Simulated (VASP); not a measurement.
Output of a VASP run:

File OSZICAR:
```
...
DAV:   6    -0.637389647571E+01   -0.14135E-05   -0.36075E-06   574   0.156E-02    0.541E-03
DAV:   7    -0.637389685021E+01   -0.37450E-06   -0.64334E-07   403   0.886E-03
   5 F= -.63738969E+01 E0= -.63738969E+01  d E =-.575620E-03
       N       E                     dE             d eps       ncg     rms          rms(c)
DAV:   1    -0.637444827218E+01   -0.55180E-03   -0.33893E-02   584   0.134E+00    0.152E-01
DAV:   2    -0.637407956745E+01    0.36870E-03   -0.94724E-04   599   0.329E-01    0.678E-02
DAV:   3    -0.637395190124E+01    0.12767E-03   -0.15353E-04   672   0.996E-02    0.406E-02
DAV:   4    -0.637392107471E+01    0.30827E-04   -0.56186E-05   664   0.607E-02    0.105E-02
DAV:   5    -0.637392112973E+01   -0.55026E-07   -0.40670E-06   598   0.185E-02
   6 F= -.63739211E+01 E0= -.63739211E+01  d E =-.599899E-03
       N       E                     dE             d eps       ncg     rms          rms(c)
DAV:   1    -0.637830929907E+01   -0.43882E-02   -0.11432E-01   582   0.323E+00    0.465E-01
DAV:   2    -0.637477026459E+01    0.35390E-02   -0.98392E-03   585   0.121E+00    0.153E-01
DAV:   3    -0.637425750904E+01    0.51276E-03   -0.12099E-03   652   0.289E-01    0.127E-01
DAV:   4    -0.637415730060E+01    0.10021E-03   -0.17393E-04   643   0.737E-02    0.385E-02
DAV:   5    -0.637414931324E+01    0.79874E-05   -0.38903E-05   630   0.683E-02    0.238E-02
DAV:   6    -0.637414908882E+01    0.22441E-06   -0.51617E-06   640   0.242E-02
   7 F= -.63741491E+01 E0= -.63741491E+01  d E =-.227959E-03
       N       E                     dE             d eps       ncg     rms          rms(c)
DAV:   1    -0.637453272260E+01   -0.38341E-03   -0.10025E-02   584   0.957E-01    0.137E-01
DAV:   2    -0.637422355630E+01    0.30917E-03   -0.86950E-04   585   0.359E-01    0.445E-02
DAV:   3    -0.637417843886E+01    0.45117E-04   -0.10701E-04   647   0.857E-02    0.372E-02
DAV:   4    -0.637416875588E+01    0.96830E-05   -0.15294E-05   644   0.221E-02    0.114E-02
DAV:   5    -0.637416781824E+01    0.93764E-06   -0.34332E-06   576   0.205E-02
   8 F= -.63741678E+01 E0= -.63741678E+01  d E =-.246689E-03
       N       E                     dE             d eps       ncg     rms          rms(c)
DAV:   1    -0.637439821706E+01   -0.22946E-03   -0.13096E-02   580   0.783E-01    0.935E-02
DAV:   2    -0.637433369579E+01    0.64521E-04   -0.65602E-04   652   0.246E-01    0.242E-02
DAV:   3    -0.637431903618E+01    0.14660E-04   -0.38034E-05   712   0.510E-02    0.176E-02
DAV:   4    -0.637431541986E+01    0.36163E-05   -0.58029E-06   622   0.132E-02    0.748E-03
DAV:   5    -0.637431487881E+01    0.54105E-06   -0.66385E-07   303   0.703E-03
   9 F= -.63743149E+01 E0= -.63743149E+01  d E =-.147061E-03
       N       E                     dE             d eps       ncg     rms          rms(c)
DAV:   1    -0.637528769327E+01   -0.97227E-03   -0.11735E-01   578   0.234E+00    0.281E-01
DAV:   2    -0.637469937809E+01    0.58832E-03   -0.59212E-03   644   0.741E-01    0.736E-02
DAV:   3    -0.637456909464E+01    0.13028E-03   -0.33984E-04   730   0.153E-01    0.539E-02
DAV:   4    -0.637453918944E+01    0.29905E-04   -0.53618E-05   639   0.401E-02    0.227E-02
DAV:   5    -0.637453628970E+01    0.28997E-05   -0.69010E-06   765   0.208E-02    0.141E-02
DAV:   6    -0.637453604790E+01    0.24180E-06   -0.98988E-07   344   0.858E-03
  10 F= -.63745360E+01 E0= -.63745360E+01  d E =-.368230E-03
```

### OUTCAR
```
------------------------ aborting loop because EDIFF is reached ----------------------------------------
  FORCE on cell =-STRESS in cart. coord.  units (eV):
  Direction    XX          YY          ZZ          XY          YZ          ZX
  --------------------------------------------------------------------------------------
  Total       -0.0146839     -0.0146839      0.0236722      0.0000000      0.0000000     -0.0000000
  in kB       -0.2184824     -0.2184824      0.3522193      0.0000000      0.0000000     -0.0000000
  external PRESSURE =      -0.0282485 kB  Pullay stress =       0.0000000 kB
  volume of cell :      107.68
      direct lattice vectors                 reciprocal lattice vectors
     4.230857380  0.000000000 -0.000000000     0.236358712  0.136461755  0.000000000
    -2.115428690  3.664030257  0.000000000    -0.000000000  0.272923510 -0.000000000
    -0.000000000  0.000000000  6.946209531     0.000000000  0.000000000  0.143963408
  FREE ENERGIE OF THE ION-ELECTRON SYSTEM (eV)
  ---------------------------------------------------
  free  energy   TOTEN  =        -6.3745360479 eV

  energy  without entropy=       -6.3745360479  energy(sigma->0) =       -6.37453605

 reached required accuracy - stopping structural energy minimisation
```
(Selected blocks of OUTCAR.)

### POSCAR
```
CdI2
1
    4.2414393171    -0.0000000000     0.0000000000
   -2.1207196586     3.6731944855    -0.0000000000
    0.0000000000     0.0000000000     6.8573903936
Cd I
1 2
Direct
  0.0000000000   0.0000000000   0.0000000000
  0.3333330000   0.6666670000   0.2485828605
  0.6666670000   0.3333330000   0.7514171395
```

Reconstruct the remaining input files.

One answer among several that fit: the input of the run itself, PBEsol GGA, plane waves, VASP's PBE PAW potentials (set 64).

INCAR:
```
SIGMA = 0.05   # width (eV)
NELM = 100
LMAXMIX = 4   # l cut-off of mixed one-centre charges
NSW = 60   # most ionic steps
ENCUT = 480
EDIFFG = -0.02
LCHARG = F
GGA = PS   # PBEsol
EDIFF = 1E-6   # SCF stop (eV)
LWAVE = F
ISIF = 3   # ions, shape and volume
ISMEAR = 0
LASPH = T   # aspherical one-centre terms
SYSTEM = CdI2
ALGO = Normal
LREAL = F   # projection in real space or not
IBRION = 2
PREC = Accurate
```

File KPOINTS:
```
Automatic mesh
0
Gamma
6 6 3
0 0 0
```

POTCAR, in this order: Cd I (PBE.64 set). Program: vasp_std.

Without a dispersion term in the relaxation, distances and binding between the weakly bound layers, chains or molecules are unreliable, and so is what depends on them.

The compound is CdI2 in the 1T layered structure. This run relaxes it. Symmetry was kept, so distortions that lower it aren't found. The start is the result of an earlier pass.
